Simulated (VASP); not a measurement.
A convergence study with VASP on CdSe (space group no. 216 when undisturbed): a few settings are varied, all else stays as given below, so the limit is that of these other settings. One atom is moved off its site, so that forces are finite.

```
CELL_PARAMETERS angstrom
      0.00000     3.04013     3.04013
      3.04013     0.00000     3.04013
      3.04013     3.04013     0.00000
ATOMIC_POSITIONS crystal
  Cd 0.00475 0.00475 0.00475
  Se 0.25000 0.25000 0.25000
```

Computed with LDA (Ceperley-Alder, Perdew-Zunger), VASP's LDA PAW potentials (set 64) (plane waves; VASP). The last row used: 300 eV cut-off, 18×18×18 Γ-centred mesh shifted by (0.5, 0.5, 0.5), Fermi-Dirac smearing of 0.010 eV, potentials Cd Se.

Gaps are read on the run's mesh, which can miss a band edge.

| setting | E (eV/atom) | pressure (GPa) | gap on the mesh (eV) | irreducible k-points |
|---|---|---|---|---|
| 2×2×2 mesh | -3.3494 | -1.20 | 2.443 | 5 |
| 3×3×3 mesh | -3.3718 | -1.44 | 1.911 | 16 |
| 4×4×4 mesh | -3.3735 | -1.46 | 1.531 | 30 |
| 5×5×5 mesh | -3.3736 | -1.46 | 1.279 | 58 |
| 6×6×6 mesh | -3.3737 | -1.46 | ? | 91 |
| 7×7×7 mesh | -3.3737 | -1.46 | 0.977 | 144 |
| 8×8×8 mesh | -3.3737 | -1.46 | 0.881 | 204 |
| 9×9×9 mesh | -3.3737 | -1.46 | 0.806 | 290 |
| 10×10×10 mesh | -3.3737 | -1.46 | 0.746 | 385 |
| 11×11×11 mesh | -3.3737 | -1.46 | 0.698 | 512 |
| 12×12×12 mesh | -3.3737 | -1.46 | 0.658 | 650 |
| 13×13×13 mesh | -3.3737 | -1.46 | 0.625 | 826 |
| 15×15×15 mesh | -3.3737 | -1.46 | 0.573 | 1248 |
| 17×17×17 mesh | -3.3737 | -1.46 | ? | 1794 |
| 18×18×18 mesh | -3.3737 | -1.46 | 0.519 | 2109 |

### Question
What belongs in the gaps?

### Answer

- 17×17×17 mesh, gap on the mesh (eV): 0.534
- 6×6×6 mesh, gap on the mesh (eV): 1.105

Left out are rungs that failed or repeat a setting and relaxations that didn't move; long series are thinned to 24 rows.

The structure is a typed CdSe crystal (space group no. 216). The cell was not relaxed at this level, it is distorted from the ideal structure.
